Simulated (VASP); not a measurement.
An input for Quantum ESPRESSO's pw.x (written as the equivalent of a VASP run, and not itself run):

```
&CONTROL
  calculation = 'scf'
  pseudo_dir = './pseudo'
  outdir = './out'
  tprnfor = .true.
  tstress = .true.
/
&SYSTEM
  ibrav = 0
  nat = 2
  ntyp = 2
  ecutwfc = 84
  occupations = 'smearing'
  smearing = 'gaussian'
  degauss = 0.003675
  input_dft = 'pbe'
/
&ELECTRONS
  conv_thr = 7.3e-09
  electron_maxstep = 100
/
ATOMIC_SPECIES
  Ga 69.723 Ga.upf
  N 14.007 N.upf
CELL_PARAMETERS angstrom
     0.0000000    2.2750714    2.2750714
     2.2750714    0.0000000    2.2750714
     2.2750714    2.2750714    0.0000000
ATOMIC_POSITIONS crystal
  Ga  -0.0219773  0.0219773  0.0219773
  N    0.2500000  0.2500000  0.2500000
K_POINTS automatic
  10 10 10 0 0 0
```

Task: Translate this input to VASP (INCAR, KPOINTS, POSCAR, choice of POTCAR).

Result: Several could match; the one computed here: 
KPOINTS:
```
Regular mesh
0
G
 10 10 10
```

INCAR:
```
SYSTEM = GaN
PREC = Accurate; ENCUT = 600; LREAL = .FALSE.
LASPH = .TRUE.
EDIFF = 1E-7; NELM = 100; ALGO = Normal
LMAXMIX = 4
ISMEAR = 0; SIGMA = 0.05
GGA = PE
ISIF = 2
LWAVE = .FALSE.; LCHARG = .FALSE.
```

POSCAR:
```
GaN
2.2750710
  0.0000000000   1.0000001634   1.0000001634
  1.0000001634   0.0000000000   1.0000001634
  1.0000001634   1.0000001634   0.0000000000
Ga N
1 1
direct
 -0.0219773325   0.0219773325   0.0219773325
  0.2500000000   0.2500000000   0.2500000000
```

POTCAR, in this order: Ga_d N (PBE.64 set). Program: vasp_std.

Limits of the translation: the potentials are each code's own (VASP's PAW set, PseudoDojo norm-conserving files in pw.x), so ENCUT and ecutwfc are chosen apart and not converted; conv_thr bounds pw.x's estimated SCF error, while EDIFF bounds the energy change between steps.

The compound is GaN in the zinc blende structure, a metastable form; wurtzite is the usual one. This cell was strained or had an atom moved on purpose.
